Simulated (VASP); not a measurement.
These are r2SCAN meta-GGA, VASP's PBE PAW potentials (set 64) (plane waves; VASP 6.6.1) values and carry that method's errors.

VASP input:

### INCAR
```
# general
SYSTEM   =  AlSb
PREC     =  Accurate
ENCUT    =  520
LREAL    =  F
LASPH    =  T

# electronic loop
EDIFF    =  1E-7
NELM     =  100
ALGO     =  Normal
LMAXMIX  =  4
LMIXTAU  =  T

# smearing
ISMEAR   =  -5

# functional
METAGGA  =  R2SCAN

# ions
ISIF     =  2

# output
LWAVE    =  F
LCHARG   =  F
LORBIT   =  11
NEDOS    =  601
```

**KPOINTS_OPT**
```
k-points along high-symmetry lines
10
Line-mode
Reciprocal
  0.000000   0.000000   0.000000 ! GAMMA
 -0.500000  -0.500000   0.000000 ! X

 -0.500000  -0.500000   0.000000 ! X
 -0.375000  -0.375000   0.250000 ! U

 -0.375000  -0.000000   0.375000 ! K
  0.000000   0.000000   0.000000 ! GAMMA

  0.000000   0.000000   0.000000 ! GAMMA
 -0.000000  -0.000000   0.500000 ! L

 -0.000000  -0.000000   0.500000 ! L
 -0.500000  -0.250000   0.250000 ! W

 -0.500000  -0.250000   0.250000 ! W
 -0.500000  -0.500000   0.000000 ! X
```

### KPOINTS
```
Automatic mesh
0
Gamma
8 8 8
0 0 0
```

### POSCAR
```
AlSb
4.3721740
  0.0000000000   0.7071067423   0.7071067423
  0.7071067423   0.0000000000   0.7071067423
  0.7071067423   0.7071067423   0.0000000000
Al Sb
1 1
Cart
  0.0000000000   0.0000000000   0.0000000000
  0.3535533712   0.3535533712   0.3535533712
```

POTCAR, in this order: Al Sb (PBE.64 set). Program: vasp_std.

Unless said otherwise, spin-orbit coupling is left out, though it shifts the bands of the heavy elements here.

**Question.** What does the run give for the energy per atom (σ→0), band gap (over mesh and band path)?

**Answer.** 
```
Quantity                                      Value
----------------------------------  ---------------
energy per atom (σ→0)               -16.473 eV/atom
band gap (over mesh and band path)          1.49 eV
```

OSZICAR:
```
...
DAV:  13    -0.329464293554E+02   -0.45090E-04   -0.12385E-04   504   0.109E-01    0.653E-03
DAV:  14    -0.329464438806E+02   -0.14525E-04   -0.20685E-05   504   0.518E-02    0.269E-03
DAV:  15    -0.329464447396E+02   -0.85892E-06   -0.41084E-07   664   0.618E-03    0.350E-03
DAV:  16    -0.329464447326E+02    0.69275E-08   -0.40535E-09   280   0.598E-04
   1 F= -.32946445E+02 E0= -.32946445E+02  d E =0.000000E+00
       N       E                     dE             ncg
       N       E                     dE             ncg
       N       E                     dE             ncg
```

The compound is AlSb in the zinc blende structure. It was relaxed first.
